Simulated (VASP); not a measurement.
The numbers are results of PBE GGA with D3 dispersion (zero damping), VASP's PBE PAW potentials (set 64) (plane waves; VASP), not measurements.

VASP ran on this input.

**INCAR**
```
SYSTEM = Be2C
PREC = Accurate; ENCUT = 520; LREAL = .False.
LASPH = .True.
EDIFF = 1E-7; NELM = 100; ALGO = Normal
ISMEAR = 0; SIGMA = 0.05
GGA = PE; IVDW = 11
ISIF = 2
LWAVE = .False.; LCHARG = .False.
```

POSCAR:
```
Be2C
1
    0.0000000000     2.1907201632     2.1907201632
    2.1907201632     0.0000000000     2.1907201632
    2.1907201632     2.1907201632     0.0000000000
Be C
2 1
Direct
  0.2500000000   0.2500000000   0.2500000000
  0.7500000000   0.7500000000   0.7500000000
  0.0000000000   0.0000000000   0.0000000000
```

### KPOINTS
```
Automatic mesh
0
Gamma
9 9 9
0 0 0
```

POTCAR, in this order: Be C (PBE.64 set). Program: vasp_std.

What VASP printed:

**OSZICAR**
```
       N       E                     dE             d eps       ncg     rms          rms(c)
DAV:   1     0.395270015289E+01    0.39527E+01   -0.41138E+03   560   0.909E+02
DAV:   2    -0.181844776217E+02   -0.22137E+02   -0.20791E+02   896   0.125E+02
DAV:   3    -0.185048571747E+02   -0.32038E+00   -0.31305E+00   672   0.156E+01
DAV:   4    -0.185063883816E+02   -0.15312E-02   -0.15312E-02   912   0.108E+00
DAV:   5    -0.185063891750E+02   -0.79340E-06   -0.79340E-06   672   0.156E-02    0.524E+00
DAV:   6    -0.174979431693E+02    0.10084E+01   -0.42020E+00   584   0.114E+01    0.207E+00
DAV:   7    -0.174494763938E+02    0.48467E-01   -0.13491E-01   800   0.305E+00    0.123E+00
DAV:   8    -0.174407209019E+02    0.87555E-02   -0.95244E-03   576   0.143E+00    0.150E-01
DAV:   9    -0.174407576080E+02   -0.36706E-04   -0.54514E-05   944   0.707E-02    0.117E-01
DAV:  10    -0.174408057727E+02   -0.48165E-04   -0.14658E-04   624   0.103E-01    0.122E-02
DAV:  11    -0.174408021351E+02    0.36376E-05   -0.41922E-05   640   0.363E-02    0.322E-03
DAV:  12    -0.174408019106E+02    0.22450E-06   -0.15222E-06   664   0.107E-02    0.137E-03
DAV:  13    -0.174408019322E+02   -0.21586E-07   -0.10960E-07   440   0.270E-03
   1 F= -.18012938E+02 E0= -.18012938E+02  d E =-.173301E-10
```

### OUTCAR
```
------------------------ aborting loop because EDIFF is reached ----------------------------------------
 Edisp (eV)   -0.57214
  FORCE on cell =-STRESS in cart. coord.  units (eV):
  Direction    XX          YY          ZZ          XY          YZ          ZX
  --------------------------------------------------------------------------------------
  Total      -1.42762    -1.42762    -1.42762    -0.00000    -0.00000     0.00000
  in kB    -108.77619  -108.77619  -108.77619    -0.00000    -0.00000     0.00000
  external pressure =     -108.78 kB  Pullay stress =        0.00 kB
  volume of cell :       21.03
      direct lattice vectors                 reciprocal lattice vectors
     0.000000000  2.190720163  2.190720163    -0.228235449  0.228235449  0.228235449
     2.190720163  0.000000000  2.190720163     0.228235449 -0.228235449  0.228235449
     2.190720163  2.190720163  0.000000000     0.228235449  0.228235449 -0.228235449
  FREE ENERGIE OF THE ION-ELECTRON SYSTEM (eV)
  ---------------------------------------------------
  free  energy   TOTEN  =       -18.0129382510 eV

  energy  without entropy=      -18.0129382509  energy(sigma->0) =      -18.01293825
```
(Selected blocks of OUTCAR.)

The compound is Be2C in the antifluorite structure. This cell is one point of a volume scan, at 1.06 of the reference volume.
